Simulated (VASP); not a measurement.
Consider the following.

```
CELL_PARAMETERS angstrom
      0.00000     2.32260     2.32260
      2.27706     0.00000     2.32260
      2.27706     2.32260     0.00000
ATOMIC_POSITIONS crystal
  Zr 0.00000 0.00000 0.00000
  N  0.50000 0.50000 0.50000
```

Level of theory: PBEsol GGA, VASP's PBE PAW potentials (set 64) (plane waves; VASP). Settings: 600 eV cut-off, 12×12×12 Γ-centred mesh, first-order Methfessel-Paxton smearing of 0.10 eV, potentials Zr_sv N.

Q: Give the stress tensor in GPa (positive for a compressed cell).

A: 
```
 -3.64    0.00    0.00
  0.00  -12.71    0.00
  0.00    0.00  -12.71
```
The pressure is its mean diagonal, -9.69 GPa.

The compound is ZrN in the rock salt structure. This cell was strained or had an atom moved on purpose. The electron count is odd and the run is not spin-polarised, which forces a metal.
